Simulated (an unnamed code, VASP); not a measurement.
NaCaF3 in VASP and in the unnamed code

```
Na Ca F
1.0
     4.39365    0.00000    0.00000
     0.00000    4.39365    0.00000
     0.00000    0.00000    4.39365
Na Ca F
1 1 3
Direct
  0.00000 0.00000 0.00000
  0.50000 0.50000 0.50000
  0.50000 0.00000 0.00000
  0.00000 0.50000 0.00000
  0.00000 0.00000 0.50000
```

Alike in both runs: task relaxation of cell and atoms; functional PBE; k mesh 4 × 4 × 4; occupations gaussian, width 0.1 eV; no spin polarisation.

```csv
,VASP,unnamed code
version,VASP 6.6.1,unnamed code
potentials or method,"VASP PAW PBE potentials, release 64 (Na_pv, Ca_sv, F)","scalar-relativistic, plane waves, PAW"
plane-wave cutoff (eV),600,420
valence electrons in the cell,38,40
```

|  | VASP | unnamed code | unnamed code less VASP |
| --- | --- | --- | --- |
| gap on the k mesh at the Fermi level, each at its own relaxed structure (eV) | 4.97 | 4.97 | -0.001 |
| relaxed volume (Å³/atom) | 13.77 | 13.80 | +0.037 |
| relaxed cell length with the largest relative difference (Å) | 4.098 | 4.102 | +0.0037 |
| energy change over the relaxation (meV/atom) | -95 | -92 | +3.2 |

The two sets of potentials don't hold the same shells in valence.

Caveats: the volume moved by over 15 %.

Time and hardware:

|  | VASP | unnamed code |
| --- | --- | --- |
| wall time | not given | 9.5 s |
| run on | 1 core | 1 thread |
| processor | Intel Xeon 6975P-C (Granite Rapids) | Arm Neoverse V1 |
| launch command | `mpirun -np 1 vasp_std > vasp.out` | `dft run input.yaml --threads 1 --pin off --max-ram 2048MiB --backend cpu --events-out ev --progress --plain --runs-dir out` |

Each run was timed once on a host shared with other jobs, which can slow it. The unnamed code's time covers its whole relaxation, of 7 steps. The unnamed code was a development build.
